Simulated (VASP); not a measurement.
Write the native input for VASP 6.6.1 that does the following.

* Task: single point
* Functional: PBE
* Potentials or basis: VASP PAW PBE potentials, release 64 (Re, Os, C)
* Cutoff: 520 eV
* k mesh: 10 × 10 × 10
* Occupations: gaussian, width 0.1 eV
* Spin: collinear spin, typed start
* Starting moments: [0.17, 1.98, 0.0, 0.0, 0.0] μB
* Dipole correction: no
* Further INCAR settings: ALGO = Normal; EDIFF = 1e-07; NBANDS = 26

The structure of ReOsC3 lies in POSCAR:

```
ReOsC3
1.0
    3.9726790230      0.0000000000      0.0000000000
    0.0000000000      3.9726790230      0.0000000000
    0.0000000000      0.0000000000      3.9726790230
Re Os C
1 1 3
Direct
    0.5000000000      0.5000000000      0.5000000000
    0.0000000000      0.0000000000      0.0000000000
    0.5000000000      0.5000000000      0.0000000000
    0.0000000000      0.5000000000      0.5000000000
    0.5000000000      0.0000000000      0.5000000000
```

The cell was built by a generator and needn't be a form met in nature.

The cell isn't the ideal one: species swapped into the KIO3 type (Pm-3m, No. 221).

The input as run:

INCAR

```
SYSTEM = ReOsC3
PREC = Accurate
ENCUT = 520
EDIFF = 1E-7
ISMEAR = 0
SIGMA = 0.1
LREAL = .FALSE.
LASPH = .TRUE.
NELM = 150
ALGO = Normal
ISIF = 2
LWAVE = .FALSE.
LCHARG = .FALSE.
ISPIN = 2
MAGMOM = 0.17 1.98 0 0 0
LORBIT = 11
LMAXMIX = 4
GGA = PE
NBANDS = 26
```

KPOINTS

```
Automatic mesh
0
G
  10 10 10
  0 0 0
```

Potentials or basis: VASP PAW PBE potentials, release 64 (Re, Os, C).

The run is started by

```sh
$ cat potpaw_PBE.64/Re/POTCAR potpaw_PBE.64/Os/POTCAR potpaw_PBE.64/C/POTCAR > POTCAR
$ mpirun -np 1 vasp_std > vasp.out
```

Results of the run:

- Pressure: 2.0 GPa
- Band gap on the k mesh: none (metal or under the smearing width)
- Net moment: 1.86 μB per cell
- Site moments: Re +0.30; Os +1.88; C -0.06 μB
- Valence electrons inside the program's atomic spheres: Re 6.80; Os 6.35; C 2.29

Run time: 4.1 min on 1 thread of Intel(R) Xeon(R) Platinum 8488C (Sapphire Rapids), on a shared host, peak memory 0.29 GiB.
